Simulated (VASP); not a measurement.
All values below come from PBE GGA, VASP's PBE PAW potentials (set 64) (plane waves; VASP).

VASP ran on this input.

### INCAR
```
! general
SYSTEM =ZnSe
PREC   =Accurate
ENCUT  =480
LREAL  =.False.
LASPH  =.True.

! electronic loop
EDIFF  =1E-7
NELM   =100
ALGO   =Normal
LMAXMIX=4

! smearing
ISMEAR =0
SIGMA  =0.05

! functional
GGA    =PE

! ions
ISIF   =2

! output
LWAVE  =.False.
LCHARG =.False.
```

KPOINTS:
```
Regular mesh
0
G
8 8 8
```

File POSCAR:
```
ZnSe
1
    0.0000000000     2.8671467973     2.7524609254
    2.8671467973     0.0000000000     2.7524609254
    2.8671467973     2.8671467973     0.0000000000
Zn Se
1 1
Direct
  0.0000000000   0.0000000000   0.0000000000
  0.2500000000   0.2500000000   0.2500000000
```

POTCAR, in this order: Zn Se (PBE.64 set). Program: vasp_std.

Output

**OSZICAR**
```
       N       E                     dE             d eps       ncg     rms          rms(c)
DAV:   1     0.843035994803E+02    0.84304E+02   -0.86279E+03  1534   0.149E+03
DAV:   2    -0.860127285532E+00   -0.85164E+02   -0.81249E+02  1649   0.268E+02
DAV:   3    -0.624860535722E+01   -0.53885E+01   -0.53666E+01  1854   0.684E+01
DAV:   4    -0.629971448804E+01   -0.51109E-01   -0.51097E-01  1719   0.713E+00
DAV:   5    -0.629999195834E+01   -0.27747E-03   -0.27746E-03  1844   0.502E-01    0.500E+00
DAV:   6    -0.602775344972E+01    0.27224E+00   -0.69608E-01  2244   0.295E+01    0.377E+00
DAV:   7    -0.601038368471E+01    0.17370E-01   -0.19795E-01  1669   0.450E+00    0.158E+00
DAV:   8    -0.601053073813E+01   -0.14705E-03   -0.43349E-03  1990   0.687E-01    0.480E-01
DAV:   9    -0.601076459835E+01   -0.23386E-03   -0.11505E-03  1709   0.304E-01    0.688E-02
DAV:  10    -0.601085025016E+01   -0.85652E-04   -0.14123E-04  1772   0.117E-01    0.181E-02
DAV:  11    -0.601086331935E+01   -0.13069E-04   -0.31402E-05  1780   0.582E-02    0.593E-03
DAV:  12    -0.601086458804E+01   -0.12687E-05   -0.37831E-06  1804   0.191E-02    0.417E-03
DAV:  13    -0.601086458197E+01    0.60666E-08   -0.60754E-07  1659   0.838E-03
   1 F= -.60108646E+01 E0= -.60108646E+01  d E =-.192441E-14
```

File OUTCAR:
```
------------------------ aborting loop because EDIFF is reached ----------------------------------------
  FORCE on cell =-STRESS in cart. coord.  units (eV):
  Direction    XX          YY          ZZ          XY          YZ          ZX
  --------------------------------------------------------------------------------------
  Total        0.6395210      0.6395210      0.9931419      0.0000000      0.0000000      0.0000000
  in kB       22.6419778     22.6419778     35.1617827      0.0000000      0.0000000      0.0000000
  external PRESSURE =      26.8152461 kB  Pullay stress =       0.0000000 kB
  volume of cell :       45.25
      direct lattice vectors                 reciprocal lattice vectors
     0.000000000  2.867146797  2.752460925    -0.174389397  0.174389397  0.181655621
     2.867146797  0.000000000  2.752460925     0.174389397 -0.174389397  0.181655621
     2.867146797  2.867146797  0.000000000     0.174389397  0.174389397 -0.181655621
  FREE ENERGIE OF THE ION-ELECTRON SYSTEM (eV)
  ---------------------------------------------------
  free  energy   TOTEN  =        -6.0108645820 eV

  energy  without entropy=       -6.0108645820  energy(sigma->0) =       -6.01086458
```
(Selected blocks of OUTCAR.)

The compound is ZnSe in the zinc blende structure. This cell was strained or had an atom moved on purpose.
